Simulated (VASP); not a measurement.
Input:

```
CsH
1.0
    3.72420     0.00000     0.00000
    0.00000     3.72420     0.00000
    0.00000     0.00000     3.72420
Cs H
1 1
Direct
  0.00000   0.00000   0.00000
  0.50000   0.50000   0.50000
```

All values below come from PBEsol GGA, VASP's PBE PAW potentials (set 64) (plane waves; VASP). Run with 400 eV cut-off, 7×7×7 Γ-centred mesh, Gaussian smearing of 0.010 eV, potentials Cs_sv H.

Give the electronic dielectric tensor ε∞ (DFPT, local fields included).

```
3.95  0.00  0.00
0.00  3.95  0.00
0.00  0.00  3.95
```

Give the Born effective charges.

| atom | Z*xx | Z*yy | Z*zz | mean |
|---|---|---|---|---|
| Cs1 | 1.16 | 1.16 | 1.16 | 1.16 |
| H2 | -1.16 | -1.16 | -1.16 | -1.16 |

The structure comes from a computed database's CsH entry (Pm-3m); how it stands against other phases isn't given here. It was relaxed first, which changed the volume by -7 %.
